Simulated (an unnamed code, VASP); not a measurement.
# Cross-check of GeH2 (fluorite type (invented)) between VASP and the unnamed code, part 2 of 2

One calculation is typed for both programs; each brings its own data sets. How far apart do they land? The cell is generated by rule, not measured, and may not be a known phase. The two relaxations start from unlike cells of this crystal (the structure described is the unnamed code's start), so only their ends are compared.

VASP 6.6.1 and the unnamed code.

So far: Starting point; VASP: relaxation of cell and atoms, PBEsol, pair 1; the unnamed code: relaxation of cell and atoms, PBEsol, pair 1; Comparison.

**5. VASP: relaxation of cell and atoms, PBEsol, pair 2**

Level of this step: PBEsol; plane waves and PAW (Ge_d, H); invented cell (VASP).

The relaxed volume is the usual yardstick between codes: in a stiff, nearly cubic crystal its relative difference is about their pressure difference at one cell divided by the bulk modulus. Its start cell is another than that of the pair before, and may be another structure of the material.

INCAR reads:

```
SYSTEM = GeH2
PREC = Accurate
ENCUT = 500
EDIFF = 1E-07
NELM = 120
ISMEAR = 0
SIGMA = 0.1
LREAL = .FALSE.
ALGO = Normal
GGA = PS
NBANDS = 14
LORBIT = 11
LWAVE = .FALSE.
LCHARG = .FALSE.
ISIF = 3
IBRION = 2
NSW = 80
EDIFFG = -0.005
LASPH = .TRUE.
GGA_COMPAT = .FALSE.
NELMIN = 4
```

POSCAR reads:

```
GeH2
1.0
    0.0000000000      2.4008433685      2.4008433685
    2.4008433685      0.0000000000      2.4008433685
    2.4008433685      2.4008433685      0.0000000000
Ge H
1 2
Direct
    0.0000000000      0.0000000000      0.0000000000
    0.2500000000      0.2500000000      0.2500000000
    0.7500000000      0.7500000000      0.7500000000
```

KPOINTS reads:

```
Automatic mesh
0
Gamma
16 16 16
0 0 0
```

Potentials, in the order of the species: Ge_d and H (PBE family, release 64).

Run with:

```console
mpirun -np 1 vasp_std
```

Numbers of over 12 decimals in the logs are rounded to 6 here.

Output:

```text
[banner, memory and clock lines left out]
running    1 mpi-ranks, on    1 nodes
[...]
[... a notice as in an earlier step ...]

 LDA part: xc-table for (Slater+PW92), standard interpolation
 POSCAR, INCAR and KPOINTS ok, starting setup
[...]
entering main loop
       N       E                     dE             d eps       ncg     rms          rms(c)
DAV:   1     0.716222572902E+02    0.71622E+02   -0.77858E+03  4478   0.271E+03
DAV:   2    -0.197381174588E+01   -0.73596E+02   -0.69869E+02  4336   0.457E+02
DAV:   3    -0.993752487733E+01   -0.79637E+01   -0.79141E+01  4894   0.834E+01
DAV:   4    -0.100761312977E+02   -0.13861E+00   -0.13859E+00  4798   0.116E+01
[...]
DAV:  11    -0.983018125599E+01    0.25086E-06   -0.80863E-06  5110   0.200E-02    0.653E-03
DAV:  12    -0.983017942743E+01    0.18286E-05   -0.31266E-06  5602   0.345E-02    0.957E-04
DAV:  13    -0.983017947733E+01   -0.49908E-07   -0.18938E-07  4690   0.370E-03
   1 F= -.98301795E+01 E0= -.98282634E+01  d E =-.983018E+01
[...]
N       E                     dE             d eps       ncg     rms          rms(c)
DAV:   1    -0.983029541781E+01   -0.11599E-03   -0.12800E-03  5200   0.788E-01    0.596E-02
DAV:   2    -0.983021676062E+01    0.78657E-04   -0.87370E-05  4912   0.220E-01    0.300E-02
DAV:   3    -0.983019237759E+01    0.24383E-04   -0.32202E-05  5058   0.115E-01    0.586E-03
DAV:   4    -0.983019037722E+01    0.20004E-05   -0.24251E-06  4986   0.319E-02    0.175E-03
DAV:   5    -0.983019030722E+01    0.70002E-07   -0.38659E-08  2750   0.241E-03
   2 F= -.98301903E+01 E0= -.98282724E+01  d E =-.108299E-04
 trial-energy change:   -0.000011  1 .order   -0.000010   -0.000014   -0.000005
 step:   1.2720(harm=  1.5430)  dis= 0.00000  next Energy=    -9.830191 (dE=-0.115E-04)
 reached required accuracy - stopping structural energy minimisation
```

Hardware: 1 MPI rank of Intel Xeon at 2.80GHz (Skylake/Cascade Lake), shared host.

OUTCAR, selected parts (step 5):

```text
  Total        0.0060460      0.0060460      0.0060460     -0.0000000      0.0000000     -0.0000000
  in kB        0.3497030      0.3497030      0.3497030     -0.0000000      0.0000000     -0.0000000
  external PRESSURE =       0.3497030 kB  Pullay stress =       0.0000000 kB

 POSITION                                       TOTAL-FORCE (eV/Angst)
 -----------------------------------------------------------------------------------
      2.40151      4.80301      2.40151        -0.000000     -0.000000      0.000000
      1.20075      1.20075      1.20075        -0.000000     -0.000000     -0.000000
      3.60226      3.60226      3.60226         0.000000      0.000000      0.000000
 -----------------------------------------------------------------------------------
    total drift:                                0.000000      0.000000      0.000000

  FREE ENERGIE OF THE ION-ELECTRON SYSTEM (eV)
  ---------------------------------------------------
  free  energy   TOTEN  =        -9.8301903072 eV

  energy  without entropy=       -9.8263544770  energy(sigma->0) =       -9.82827239

[... 1 part as in an earlier step ...]

[... 3 further parts left out ...]
[key lines of the parts left out:]
E-fermi :   4.9159
```

**6. The unnamed code: relaxation of cell and atoms, PBEsol, pair 2**

Its own start cell and the same functional, mesh and smearing now go to the unnamed code, which takes its cutoff from its data sets.

The two relaxations start from unlike cells of this crystal, so only their ends are compared.

input.yaml reads:

```yaml
crystal:
  lattice:
    - [0.0, 2.411841435, 2.411841435]
    - [2.411841435, 0.0, 2.411841435]
    - [2.411841435, 2.411841435, 0.0]
  atoms:
    - { symbol: Ge, position: [0.0, 0.0, 0.0] }
    - { symbol: H, position: [0.25, 0.25, 0.25] }
    - { symbol: H, position: [0.75, 0.75, 0.75] }
kpoints:
  mp_grid: { grid: [16, 16, 16] }
hamiltonian:
  xc: pbesol
scf:
  occupations: { method: gaussian, width: 0.1 }
output:
  forces: true
  stress: true
  eigenvalues: true
relax:
  adjacent_minimum: "off"
  f_tol: 0.005
  max_steps: 80
  cell: { stress_tol: 0.05 }
```

Run with:

```console
dft run input.yaml --threads 2 --pin off --max-ram 5120MiB --backend cpu --events-out ev --progress --plain --runs-dir out
```

Output:

```text
[...]
Crystal: 3 atoms, lattice volume = 28.059 Å³
Basis set: ecut = 420 eV, 537 PW (Γ), exchange–correlation on 48×48×48 points (8 copies of the dense FFT grid, shifted against one another)
Bands: 12, of which v1, the nominal top of the filled ones, is band 8 counted from 1 (7 counted from 0)
Symmetry: 48 space group operations
[...]
k-points: 145 of 4096
[...]
k-point 144: bands = [... 4 lower, -17.0328, 0.8996, 1.9243, 1.9243, 6.6099, 14.3849, 14.3849, 16.8931]
--- Relaxed structure (3 steps of the walk, 3 accepted, 1 SCFs on fresh bases) ---
[...]
cell:  # Å, volume = 27.7962 Å³
    - [0, 2.404279, 2.404279]
    - [2.404279, 0, 2.404279]
    - [2.404279, 2.404279, 0]
  atoms:
    - { symbol: Ge, position: [0, 0, 0] }
    - { symbol: H, position: [0.25, 0.25, 0.25] }
    - { symbol: H, position: [0.750000, 0.750000, 0.750000] }
[key lines of the parts left out:]
SCF converged after 4 iterations
Free energy (F): -4283.099273 eV
Fermi energy:    7.993665 eV
P = ⅓ Tr σ = -0.0087 GPa (-0.087 kbar)
```

Run time: 4.9 s. Hardware: 2 threads of Arm Neoverse V2, shared host.

**7. Side by side**

The two programs side by side:

```csv
quantity,unnamed code,VASP,difference
volume (Å³),27.80,27.70,+0.35 %
"edge a after relaxation, in the typed setting (Å)",3.400,3.396,+0.12 %
```

**8. Outcome**

```json
{
  "difference in volume (relaxation of cell and atoms, PBEsol, pair 1)": "0.25 %",
  "difference in volume (relaxation of cell and atoms, PBEsol, pair 2)": "0.35 %"
}
```

**Reading.** The difference in volume is 0.35 % (relaxation of cell and atoms, PBEsol, pair 2), within the 1.2 % picked in this series as the mark of a large difference, as far as the stopping tolerances let one tell. How closely two codes agree says nothing of how well the functional describes the real material.

[Lines on the potential files, build, host, timing and source positions are cut from VASP's logs without a mark.]

[Logs are printed without paths, hosts, clocks, repeated set-up lines and the standing remarks that a program may print on its own settings, such as how far it seeks lower states.]

[Hosts, paths, dates, database ids (printed as entryN), source tags and the programs' standing remarks are cut or masked in the printed files.]

[VASP runs that did not converge can be left out without a line of their own.]
